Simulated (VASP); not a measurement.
OSZICAR of a VASP run on K:

### OSZICAR
```
       N       E                     dE             d eps       ncg     rms           ort
SDA:   1    -0.513603168057E+01   -0.51360E+01    0.00000E+00     9   0.110E+00   0.000E+00
CGA:   2    -0.516681488102E+01   -0.30783E-01   -0.30731E-01     9   0.157E-01   0.104E-02
CGA:   3    -0.516970636487E+01   -0.28915E-02   -0.28921E-02     9   0.472E-02  -0.397E-04
CGA:   4    -0.517084438002E+01   -0.11380E-02   -0.11398E-02     9   0.191E-02  -0.469E-04
CGA:   5    -0.517125515279E+01   -0.41077E-03   -0.41080E-03     9   0.702E-03   0.295E-05
CGA:   6    -0.517144826562E+01   -0.19311E-03   -0.19127E-03     9   0.488E-03   0.258E-04
CGA:   7    -0.517160052537E+01   -0.15226E-03   -0.14991E-03     9   0.260E-03   0.228E-04
CGA:   8    -0.517167556564E+01   -0.75040E-04   -0.74519E-04     9   0.109E-03   0.109E-04
CGA:   9    -0.517171042534E+01   -0.34860E-04   -0.34253E-04     9   0.529E-04   0.675E-05
CGA:  10    -0.517173010731E+01   -0.19682E-04   -0.19388E-04     9   0.274E-04   0.248E-05
CGA:  11    -0.517173944283E+01   -0.93355E-05   -0.91292E-05     9   0.101E-04   0.289E-05
CGA:  12    -0.517174250143E+01   -0.30586E-05   -0.30342E-05     9   0.308E-05   0.167E-05
CGA:  13    -0.517174364138E+01   -0.11399E-05   -0.11154E-05     9   0.139E-05   0.567E-06
CGA:  14    -0.517174441658E+01   -0.77521E-06   -0.83766E-06     9   0.166E-05  -0.231E-06
   1 F= -.51717444E+01 E0= -.51717444E+01  d E =-.269942E-15  mag=     1.0000
```

Which electronic solver shows in the log?

It is steepest descent (the opening step of the all-band solvers) and then all-band conjugate gradients (ALGO = All or Conjugate). The INCAR had ALGO = All.

How was spin treated?

Collinear spin (ISPIN = 2): the summary line carries one mag value, 1.00 μB in the cell.

Can the final energy be trusted as converged?

The run converged. It stopped with EDIFF = 1E-6, NELM = 200 (r2SCAN meta-GGA, plane waves, VASP's PBE PAW potentials (set 64)).

The cell is a free atom in a box. The total moment is imposed (NUPDOWN = 1) and matches potassium's ground state, a doublet with one unpaired 4s electron.
